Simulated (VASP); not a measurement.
A convergence study with VASP on Sn (diamond): one setting is varied, all else stays as given below, so the limit is that of these other settings. Each run relaxes cell and ions from the cell shown. The basis is that of the starting cell, so low cut-offs carry a Pulay error.

```
CELL_PARAMETERS angstrom
      0.00000     3.24450     3.24450
      3.24450     0.00000     3.24450
      3.24450     3.24450     0.00000
ATOMIC_POSITIONS crystal
  Sn 0.00000 0.00000 0.00000
  Sn 0.25000 0.25000 0.25000
```

Calculation: PBE GGA, VASP's PBE PAW potentials (set 64) (plane waves; VASP). The tightest run used: 700 eV cut-off, 6×6×6 Γ-centred mesh, Gaussian smearing of 0.050 eV, potentials Sn_d.

Problem. The settings run are ENCUT = 200; ENCUT = 250; ENCUT = 300; ENCUT = 350; ENCUT = 400; ENCUT = 450; ENCUT = 500; ENCUT = 550; ENCUT = 600; ENCUT = 650; ENCUT = 700. From which on does the relaxed volume stay within 0.1 Å³/atom of the tightest run?

Solution. From ENCUT = 450 on: it is off by 0.005 there and by no more than 0.1 in any finer run, while ENCUT = 400 is off by 0.144.
```tsv
setting	relaxed volume (Å³/atom)	E (eV/atom)	plane waves	difference judged (Å³/atom)
ENCUT = 200	31.414	-3.7822	447	5.446
ENCUT = 250	36.221	-3.8244	624	0.640
ENCUT = 300	36.653	-3.8258	821	0.208
ENCUT = 350	36.467	-3.8228	1032	0.394
ENCUT = 400	36.717	-3.8283	1258	0.144
ENCUT = 450	36.856	-3.8303	1492	0.005
ENCUT = 500	36.838	-3.8295	1759	0.023
ENCUT = 550	36.817	-3.8292	2012	0.044
ENCUT = 600	36.833	-3.8297	2301	0.027
ENCUT = 650	36.856	-3.8301	2637	0.005
ENCUT = 700	36.861	-3.8301	2894	0.000
```

Left out are rungs that failed or repeat a setting and relaxations that didn't move; long series are thinned to 24 rows.

The compound is Sn in the diamond structure, grey tin, stable below 13 °C.
